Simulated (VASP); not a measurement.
Level of theory: PBE GGA, VASP's PBE PAW potentials (set 64) (plane waves; VASP 6.6.1).

The input files of a VASP run:

File KPOINTS:
```
Automatic mesh
0
Gamma
7 7 7
0 0 0
```

**INCAR**
```
# general
SYSTEM   =  MgSe
PREC     =  Accurate
ENCUT    =  400
LREAL    =  F
LASPH    =  T

# electronic loop
EDIFF    =  1E-6
NELM     =  100
ALGO     =  Normal
LMAXMIX  =  4

# smearing
ISMEAR   =  0
SIGMA    =  0.05

# functional
GGA      =  PE

# output
LWAVE    =  F
LCHARG   =  T
```

**POSCAR**
```
MgSe
2.9958180
  0.0000000000   1.0000000335   1.0000000335
  1.0000000335   0.0000000000   1.0000000335
  1.0000000335   1.0000000335   0.0000000000
Mg Se
1 1
Direct
  0.0000000000   0.0000000000   0.0000000000
  0.2500000000   0.2500000000   0.2500000000
```

POTCAR, in this order: Mg Se (PBE.64 set). Program: vasp_std.

The run wrote:

OUTCAR:
```
 ion  position               nearest neighbor table
   1  0.000  0.000  0.000-   2 2.59   2 2.59   2 2.59   2 2.59
   2  0.250  0.250  0.250-   1 2.59   1 2.59   1 2.59   1 2.59
  LATTYP: Found a face centered cubic cell.
 ALAT       =     5.9916362010
 Subroutine PRICEL returns:
 Original cell was already a primitive cell.
 Subroutine GETGRP returns: Found 24 space group operations
The static configuration has the point symmetry T_d .
The dynamic configuration has the point symmetry T_d .
 Subroutine INISYM returns: Found 24 space group operations
 Subroutine IBZKPT returns following result:
 Found     20 irreducible k-points:

 Following reciprocal coordinates:
            Coordinates               Weight
  0.000000  0.000000  0.000000      1.000000
  0.142857  0.000000  0.000000      8.000000
  0.285714  0.000000  0.000000      8.000000
  0.428571  0.000000  0.000000      8.000000
  0.142857  0.142857  0.000000      6.000000
  0.285714  0.142857  0.000000     24.000000
  0.428571  0.142857  0.000000     24.000000
 -0.428571  0.142857  0.000000     24.000000
 -0.285714  0.142857  0.000000     24.000000
 -0.142857  0.142857  0.000000     12.000000
  0.285714  0.285714  0.000000      6.000000
  0.428571  0.285714  0.000000     24.000000
 -0.428571  0.285714  0.000000     24.000000
 -0.285714  0.285714  0.000000     12.000000
  0.428571  0.428571  0.000000      6.000000
 -0.428571  0.428571  0.000000     12.000000
  0.428571  0.285714  0.142857     24.000000
 -0.428571  0.285714  0.142857     48.000000
 -0.428571  0.428571  0.142857     24.000000
 -0.285714  0.428571  0.142857     24.000000
   k-points           NKPTS =     20   k-points in BZ     NKDIM =     20   number of bands    NBANDS=      8
   number of dos      NEDOS =    301   number of ions     NIONS =      2
   total plane-waves  NPLWV =  21952
   dimension x,y,z NGX =    28 NGY =   28 NGZ =   28
...
```

**OSZICAR**
```
       N       E                     dE             d eps       ncg     rms          rms(c)
DAV:   1     0.239453189229E+02    0.23945E+02   -0.30054E+03   328   0.629E+02
DAV:   2    -0.662125651136E+01   -0.30567E+02   -0.30262E+02   416   0.937E+01
DAV:   3    -0.787147039887E+01   -0.12502E+01   -0.12502E+01   360   0.267E+01
DAV:   4    -0.787666053734E+01   -0.51901E-02   -0.51901E-02   544   0.205E+00
DAV:   5    -0.787666247475E+01   -0.19374E-05   -0.19374E-05   352   0.385E-02    0.297E+00
DAV:   6    -0.754845228079E+01    0.32821E+00   -0.81242E-01   328   0.403E+00    0.183E+00
DAV:   7    -0.751387937658E+01    0.34573E-01   -0.27292E-01   368   0.251E+00    0.100E+00
DAV:   8    -0.751931939905E+01   -0.54400E-02   -0.13211E-02   336   0.843E-01    0.297E-01
DAV:   9    -0.751922174942E+01    0.97650E-04   -0.26218E-04   488   0.108E-01    0.188E-01
DAV:  10    -0.751941894853E+01   -0.19720E-03   -0.76484E-04   336   0.153E-01    0.433E-02
DAV:  11    -0.751941165241E+01    0.72961E-05   -0.98847E-05   384   0.461E-02    0.299E-02
DAV:  12    -0.751941348672E+01   -0.18343E-05   -0.17564E-05   368   0.221E-02    0.792E-03
DAV:  13    -0.751941331272E+01    0.17401E-06   -0.35107E-07   264   0.381E-03
   1 F= -.75194133E+01 E0= -.75194133E+01  d E =-.746612E-12
```

File OUTCAR:
```
------------------------ aborting loop because EDIFF is reached ----------------------------------------
  FORCE on cell =-STRESS in cart. coord.  units (eV):
  Direction    XX          YY          ZZ          XY          YZ          ZX
  --------------------------------------------------------------------------------------
  Total        0.0058819      0.0058819      0.0058819      0.0000000     -0.0000000     -0.0000000
  in kB        0.1752476      0.1752476      0.1752476      0.0000000     -0.0000000     -0.0000000
  external PRESSURE =       0.1752476 kB  Pullay stress =       0.0000000 kB
  volume of cell :       53.77
      direct lattice vectors                 reciprocal lattice vectors
     0.000000000  2.995818101  2.995818101    -0.166899319  0.166899319  0.166899319
     2.995818101  0.000000000  2.995818101     0.166899319 -0.166899319  0.166899319
     2.995818101  2.995818101  0.000000000     0.166899319  0.166899319 -0.166899319
 POSITION                                       TOTAL-FORCE (eV/Angst)
 -----------------------------------------------------------------------------------
      0.00000      0.00000      0.00000         0.000000      0.000000      0.000000
      1.49791      1.49791      1.49791        -0.000000     -0.000000     -0.000000
 -----------------------------------------------------------------------------------
    total drift:                               -0.000001     -0.000001     -0.000001
  FREE ENERGIE OF THE ION-ELECTRON SYSTEM (eV)
  ---------------------------------------------------
  free  energy   TOTEN  =        -7.5194133127 eV

  energy  without entropy=       -7.5194133127  energy(sigma->0) =       -7.51941331
```
(Selected blocks of OUTCAR.)

The structure comes from a computed database's MgSe entry (F-43m); how it stands against other phases isn't given here. It was relaxed first.
